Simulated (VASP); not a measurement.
Level of theory: LDA (Ceperley-Alder, Perdew-Zunger), VASP's LDA PAW potentials (set 64) (plane waves; VASP).

A VASP calculation is set up with these files.

### INCAR
```
! general
SYSTEM =KI
PREC   =Accurate
ENCUT  =500
LREAL  =.FALSE.
LASPH  =.TRUE.

! electronic loop
EDIFF  =1E-6
NELM   =100
ALGO   =Normal
LMAXMIX=4

! smearing
ISMEAR =0
SIGMA  =0.05

! ions
IBRION =2
NSW    =40
ISIF   =3
EDIFFG =-0.02
PSTRESS=100

! output
LWAVE  =.FALSE.
LCHARG =.FALSE.
```

**KPOINTS**
```
Automatic mesh
0
Gamma
7 7 7
0 0 0
```

### POSCAR
```
KI
1
    0.0000000000     3.2008764286     3.2008764286
    3.2008764286     0.0000000000     3.2008764286
    3.2008764286     3.2008764286     0.0000000000
K I
1 1
Direct
  0.0000000000   0.0000000000   0.0000000000
  0.5000000000   0.5000000000   0.5000000000
```

POTCAR, in this order: K_sv I (LDA.64 set). Program: vasp_std.

Energy and stress use the plane-wave basis of the starting cell.

Q: What does the run give for the energy per atom (σ→0), volume per atom?

A: 
- energy per atom (σ→0): -2.843 eV/atom
- volume per atom: 29.50 Å^3/atom

### OSZICAR
```
...
DAV:   1    -0.586748831140E+01   -0.37278E+00   -0.44681E+00   584   0.247E+01    0.291E+00
DAV:   2    -0.573082280419E+01    0.13667E+00   -0.36935E-01   628   0.650E+00    0.145E+00
DAV:   3    -0.568668448236E+01    0.44138E-01   -0.11252E-01   852   0.316E+00    0.124E+00
DAV:   4    -0.568680281455E+01   -0.11833E-03   -0.39941E-03   840   0.404E-01    0.482E-01
DAV:   5    -0.568659302223E+01    0.20979E-03   -0.52440E-03   816   0.456E-01    0.823E-02
DAV:   6    -0.568661190767E+01   -0.18885E-04   -0.47709E-05   572   0.590E-02    0.334E-02
DAV:   7    -0.568661214249E+01   -0.23482E-06   -0.47390E-06   692   0.217E-02
   3 F= -.20038012E+01 E0= -.20038012E+01  d E =-.112062E+00
```

The compound is KI in the rock salt structure. This run relaxes it under an external pressure of 10 GPa, where real KI has the CsCl structure, so rock salt is a hypothetical phase here. F and E0 in the last line of OSZICAR include the pressure-volume term; the energy per atom given above doesn't. Symmetry was kept, so distortions that lower it aren't found.
